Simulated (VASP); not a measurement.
The input files of a VASP run:

**KPOINTS**
```
Automatic mesh
0
Gamma
6 6 6
0 0 0
```

POSCAR:
```
MgSe
1
    0.0000000000     2.7846000000     2.7846000000
    2.7846000000     0.0000000000     2.7846000000
    2.7846000000     2.7846000000     0.0000000000
Mg Se
1 1
Direct
 -0.0125691302   0.0125691302   0.0305250305
  0.5000000000   0.5000000000   0.5000000000
```

INCAR:
```
SYSTEM = MgSe
PREC = Accurate
ENCUT = 400
EDIFF = 1E-6
NELM = 100
ALGO = Normal
LREAL = .FALSE.
LASPH = .TRUE.
ISMEAR = 0
SIGMA = 0.05
GGA = PE
LMAXMIX = 4
LWAVE = .FALSE.
LCHARG = .FALSE.
ISIF = 2
IBRION = 2
NSW = 40
EDIFFG = 0.01
```

POTCAR, in this order: Mg Se (PBE.64 set). Program: vasp_std.

The resulting files:

standard output:
```
 POSCAR found type information on POSCAR MgSe
 POSCAR found :  2 types and       2 ions
 Reading from existing POTCAR
 Reading from existing POTCAR
 LDA part: xc-table for (Slater+PW92), standard interpolation
 POSCAR, INCAR and KPOINTS ok, starting setup
 WAVECAR not read
 entering main loop
       N       E                     dE             d eps       ncg     rms          rms(c)
DAV:   1     0.204444013158E+02    0.20444E+02   -0.29625E+03  1128   0.628E+02
DAV:   2    -0.690505315415E+01   -0.27349E+02   -0.25894E+02  1440   0.918E+01
DAV:   3    -0.779199605450E+01   -0.88694E+00   -0.88694E+00  1296   0.230E+01
DAV:   4    -0.779492154795E+01   -0.29255E-02   -0.29255E-02  1632   0.154E+00
DAV:   5    -0.779492443599E+01   -0.28880E-05   -0.28880E-05  1352   0.398E-02    0.292E+00
DAV:   6    -0.750958450921E+01    0.28534E+00   -0.61993E-01  1120   0.361E+00    0.183E+00
DAV:   7    -0.746322830495E+01    0.46356E-01   -0.24598E-01  1432   0.243E+00    0.933E-01
DAV:   8    -0.746236562359E+01    0.86268E-03   -0.10540E-02  1216   0.744E-01    0.222E-01
DAV:   9    -0.746231314692E+01    0.52477E-04   -0.16642E-04  1520   0.915E-02    0.131E-01
DAV:  10    -0.746233200649E+01   -0.18860E-04   -0.19533E-04  1528   0.768E-02    0.258E-02
DAV:  11    -0.746232678740E+01    0.52191E-05   -0.23574E-05  1240   0.243E-02    0.891E-03
DAV:  12    -0.746232693964E+01   -0.15224E-06   -0.61377E-07   656   0.588E-03
   1 F= -.74623269E+01 E0= -.74623269E+01  d E =-.746233E+01
 curvature:   0.00 expect dE= 0.000E+00 dE for cont linesearch  0.000E+00
 trial: gam= 0.00000 g(F)=  0.487E-02 g(S)=  0.000E+00 ort = 0.000E+00 (trialstep = 0.100E+01)
 search vector abs. value=  0.487E-02
 bond charge predicted
       N       E                     dE             d eps       ncg     rms          rms(c)
DAV:   1    -0.746647124858E+01   -0.41445E-02   -0.13647E-01  1112   0.228E+00    0.932E-02
DAV:   2    -0.746676902382E+01   -0.29778E-03   -0.36009E-03  1344   0.477E-01    0.290E-02
DAV:   3    -0.746673841513E+01    0.30609E-04   -0.66270E-05  1480   0.549E-02    0.146E-02
DAV:   4    -0.746673456447E+01    0.38507E-05   -0.32347E-05  1392   0.358E-02    0.469E-03
DAV:   5    -0.746673474538E+01   -0.18092E-06   -0.33060E-06  1136   0.142E-02
   2 F= -.74667347E+01 E0= -.74667347E+01  d E =-.440781E-02
 ZBRENT: can't locate minimum, use default step
 trial-energy change:   -0.004408  1 .order   -0.004414   -0.004872   -0.003957
 step:   4.0000(harm=  5.3261)  dis= 0.04069  next Energy=    -7.475300 (dE=-0.130E-01)
 bond charge predicted
       N       E                     dE             d eps       ncg     rms          rms(c)
DAV:   1    -0.747253273771E+01   -0.57982E-02   -0.12265E+00  1128   0.684E+00    0.279E-01
DAV:   2    -0.747513954746E+01   -0.26068E-02   -0.31638E-02  1360   0.141E+00    0.866E-02
DAV:   3    -0.747486796248E+01    0.27158E-03   -0.60370E-04  1440   0.165E-01    0.432E-02
DAV:   4    -0.747483786806E+01    0.30094E-04   -0.28274E-04  1384   0.106E-01    0.139E-02
DAV:   5    -0.747483974912E+01   -0.18811E-05   -0.28658E-05  1144   0.416E-02    0.838E-03
DAV:   6    -0.747483961381E+01    0.13531E-06   -0.16324E-06   920   0.998E-03
   3 F= -.74748396E+01 E0= -.74748396E+01  d E =-.125127E-01
 curvature:  -2.41 expect dE=-0.114E-02 dE for cont linesearch -0.112E-02
 trial: gam=-0.21211 g(F)=  0.472E-03 g(S)=  0.000E+00 ort = 0.151E-02 (trialstep = 0.160E+01)
 search vector abs. value=  0.526E-04
 reached required accuracy - stopping structural energy minimisation
```

**OUTCAR**
```
------------------------ aborting loop because EDIFF is reached ----------------------------------------
  FORCE on cell =-STRESS in cart. coord.  units (eV):
  Direction    XX          YY          ZZ          XY          YZ          ZX
  --------------------------------------------------------------------------------------
  Total       -0.5067451     -0.5293736     -0.5377047     -0.0008554      0.0000000      0.0000000
  in kB      -18.8010323    -19.6405834    -19.9496799     -0.0317350      0.0000000      0.0000000
  external PRESSURE =     -19.4637652 kB  Pullay stress =       0.0000000 kB
  volume of cell :       43.18
      direct lattice vectors                 reciprocal lattice vectors
     0.000000000  2.784600000  2.784600000    -0.179559003  0.179559003  0.179559003
     2.784600000  0.000000000  2.784600000     0.179559003 -0.179559003  0.179559003
     2.784600000  2.784600000  0.000000000     0.179559003  0.179559003 -0.179559003
 POSITION                                       TOTAL-FORCE (eV/Angst)
 -----------------------------------------------------------------------------------
      0.07931      2.81961      2.78460        -0.062237     -0.031920      0.000000
      2.82529      2.79959      2.78460         0.062237      0.031920      0.000000
 -----------------------------------------------------------------------------------
    total drift:                                0.000092      0.000087     -0.000000
  FREE ENERGIE OF THE ION-ELECTRON SYSTEM (eV)
  ---------------------------------------------------
  free  energy   TOTEN  =        -7.4748396138 eV

  energy  without entropy=       -7.4748396138  energy(sigma->0) =       -7.47483961

 reached required accuracy - stopping structural energy minimisation
```
(Selected blocks of OUTCAR.)

### Question
Read input and log: which fault does this run have?
(A) LEPSILON was set for a metal
(B) ENCUT is too low for a cell relaxation, so Pulay stress biases the volume
(C) EDIFFG is positive, so the stop tests the energy change and not the forces
(D) NSW is too small for the relaxation to finish

### Answer
C, EDIFFG is positive, so the stop tests the energy change and not the forces. The run ends without an error. Against the sound run, the energy per atom (σ→0) goes up by 0.001 eV/atom; the pressure goes up by 0.04 GPa; the largest force rises by 0.061 eV/Å; the band gap is nearly the same.

To mend it, set EDIFFG = -0.01.

The mended run (PBE GGA, plane waves, VASP's PBE PAW potentials (set 64)) converges, and its OSZICAR ends with
```
   5 F= -.74763303E+01 E0= -.74763303E+01  d E =-.140034E-01
```

The compound is MgSe in the rock salt structure. In the starting cell atoms are displaced from their ideal sites.
